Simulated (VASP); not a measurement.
These are SCAN meta-GGA, VASP's PBE PAW potentials (set 64) (plane waves; VASP 6.6.1) values and carry that method's errors.

The input files of a VASP run:

**KPOINTS**
```
K-points
0
gamma
  7 7 7
```

POSCAR:
```
EuS
1
    0.0000000000     2.9006440000     3.0296430000
    2.8957010000     0.0000000000     3.0296430000
    2.8957010000     2.9006440000     0.0000000000
Eu S
1 1
Direct
  0.0000000000   0.0000000000   0.0000000000
  0.4855060000   0.5144940000   0.5144940000
```

**INCAR**
```
! general
SYSTEM  = EuS
PREC    = Accurate
ENCUT   = 400
LREAL   = .False.
LASPH   = .True.

! electronic loop
EDIFF   = 1E-6
NELM    = 100
ALGO    = Normal
LMAXMIX = 6
LMIXTAU = .True.

! smearing
ISMEAR  = 0
SIGMA   = 0.05

! functional
METAGGA = SCAN

! ions
ISIF    = 2

! output
LWAVE   = .False.
LCHARG  = .False.
```

POTCAR, in this order: Eu_2 S (PBE.64 set). Program: vasp_std.

The 4f electrons are frozen in the core of the lanthanide potential, so 4f levels, which can set the real gap, and their magnetism are missing.

What does the run give for the energy per atom (σ→0), pressure, largest force?

```yaml
energy per atom (σ→0): -28.510 eV/atom
pressure: -1.46 GPa
largest_force: 0.300 eV/Å
```

File OSZICAR:
```
...
DAV:  16    -0.570204018788E+02    0.39292E-04   -0.13552E-05  1787   0.477E-02    0.865E-03
DAV:  17    -0.570204281999E+02   -0.26321E-04   -0.99191E-06  1681   0.442E-02    0.269E-03
DAV:  18    -0.570204172051E+02    0.10995E-04   -0.78053E-07  1855   0.115E-02    0.283E-03
DAV:  19    -0.570204199471E+02   -0.27420E-05   -0.26613E-07  1121   0.738E-03    0.134E-03
DAV:  20    -0.570204211590E+02   -0.12118E-05   -0.52518E-08  1064   0.470E-03    0.936E-04
DAV:  21    -0.570204199397E+02    0.12192E-05   -0.15817E-07  1073   0.618E-03    0.504E-04
DAV:  22    -0.570204199101E+02    0.29603E-07   -0.35061E-08  1046   0.450E-03
   1 F= -.57020420E+02 E0= -.57020420E+02  d E =-.767551E-11
```

The compound is EuS in a distorted rock salt structure: the cell is strained from cubic to face-centred orthorhombic, with one axis about 5% longer than the others, and the atoms are displaced from their ideal sites. The cell was not relaxed at this level. The run is one of a series of settings (GGA removed, LMIXTAU = .TRUE., METAGGA = SCAN against the base run), some of them coarse on purpose.
